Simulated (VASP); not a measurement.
Computed with PBE GGA, VASP's PBE PAW potentials (set 64) (plane waves; VASP).

A VASP calculation is set up with these files.

KPOINTS:
```
Automatic mesh
0
Gamma
5 5 5
0 0 0
```

**INCAR**
```
SYSTEM = GaIn3As4
PREC = Accurate
ENCUT = 400
EDIFF = 1E-6
NELM = 100
ALGO = Normal
LREAL = .FALSE.
LASPH = .TRUE.
ISMEAR = 1
SIGMA = 0.1
GGA = PE
LMAXMIX = 4
LWAVE = .FALSE.
LCHARG = .FALSE.
IBRION = 2
ISIF = 3
NSW = 60
EDIFFG = -0.02
```

**POSCAR**
```
GaIn3As4
1
    6.0794491142     0.0000000000     0.0000000000
    0.0000000000     6.0794491142     0.0000000000
    0.0000000000     0.0000000000     6.0794491142
Ga As In
1 4 3
Direct
  0.0000000000   0.0000000000   0.0000000000
  0.2401632044   0.2401632044   0.2401632044
  0.7598367956   0.7598367956   0.2401632044
  0.7598367956   0.2401632044   0.7598367956
  0.2401632044   0.7598367956   0.7598367956
  0.5000000000   0.5000000000   0.0000000000
  0.5000000000   0.0000000000   0.5000000000
  0.0000000000   0.5000000000   0.5000000000
```

POTCAR, in this order: Ga_d As In_d (PBE.64 set). Program: vasp_std.

What VASP printed:

### OSZICAR
```
       N       E                     dE             d eps       ncg     rms          rms(c)
DAV:   1     0.615359900758E+03    0.61536E+03   -0.28380E+04   868   0.166E+03
DAV:   2     0.531991685415E+02   -0.56216E+03   -0.55167E+03   908   0.436E+02
DAV:   3    -0.275405220786E+02   -0.80740E+02   -0.79526E+02   992   0.182E+02
DAV:   4    -0.320810727395E+02   -0.45406E+01   -0.45207E+01  1069   0.429E+01
DAV:   5    -0.322427301415E+02   -0.16166E+00   -0.16152E+00  1109   0.824E+00    0.846E+00
DAV:   6    -0.313786335308E+02    0.86410E+00   -0.18902E+00  1181   0.134E+01    0.433E+00
DAV:   7    -0.313204570429E+02    0.58176E-01   -0.84453E-01  1263   0.420E+00    0.129E+00
DAV:   8    -0.313224216556E+02   -0.19646E-02   -0.11178E-01  1127   0.310E+00    0.578E-01
DAV:   9    -0.313229758727E+02   -0.55422E-03   -0.17900E-02  1088   0.165E+00    0.283E-01
DAV:  10    -0.313237207634E+02   -0.74489E-03   -0.37978E-03  1140   0.540E-01    0.110E-01
DAV:  11    -0.313238860866E+02   -0.16532E-03   -0.53363E-04  1247   0.122E-01    0.425E-02
DAV:  12    -0.313238907376E+02   -0.46510E-05   -0.10041E-04  1229   0.610E-02    0.238E-02
DAV:  13    -0.313238908575E+02   -0.11985E-06   -0.18832E-05   935   0.297E-02    0.675E-03
DAV:  14    -0.313238909982E+02   -0.14077E-06   -0.66955E-06   919   0.967E-03
   1 F= -.31323891E+02 E0= -.31324064E+02  d E =-.313239E+02
```

### OUTCAR
```
------------------------ aborting loop because EDIFF is reached ----------------------------------------
  FORCE on cell =-STRESS in cart. coord.  units (eV):
  Direction    XX          YY          ZZ          XY          YZ          ZX
  --------------------------------------------------------------------------------------
  Total       -0.0515857     -0.0515857     -0.0515857      0.0000000      0.0000000     -0.0000000
  in kB       -0.3678304     -0.3678304     -0.3678304      0.0000000      0.0000000     -0.0000000
  external PRESSURE =      -0.3678304 kB  Pullay stress =       0.0000000 kB
  volume of cell :      224.69
      direct lattice vectors                 reciprocal lattice vectors
     6.079449114  0.000000000  0.000000000     0.164488588  0.000000000  0.000000000
     0.000000000  6.079449114  0.000000000     0.000000000  0.164488588  0.000000000
     0.000000000  0.000000000  6.079449114     0.000000000  0.000000000  0.164488588
 POSITION                                       TOTAL-FORCE (eV/Angst)
 -----------------------------------------------------------------------------------
      0.00000      0.00000      0.00000         0.000000      0.000000     -0.000000
      1.46006      1.46006      1.46006        -0.009501     -0.009501     -0.009501
      4.61939      4.61939      1.46006         0.009501      0.009501     -0.009501
      4.61939      1.46006      4.61939         0.009501     -0.009501      0.009501
      1.46006      4.61939      4.61939        -0.009501      0.009501      0.009501
      3.03972      3.03972      0.00000         0.000000     -0.000000     -0.000000
      3.03972      0.00000      3.03972         0.000000     -0.000000     -0.000000
      0.00000      3.03972      3.03972         0.000000     -0.000000     -0.000000
 -----------------------------------------------------------------------------------
    total drift:                                0.000000      0.000000      0.000000
  FREE ENERGIE OF THE ION-ELECTRON SYSTEM (eV)
  ---------------------------------------------------
  free  energy   TOTEN  =       -31.3238909982 eV

  energy  without entropy=      -31.3244089555  energy(sigma->0) =      -31.32406365

 reached required accuracy - stopping structural energy minimisation
```
(Selected blocks of OUTCAR.)
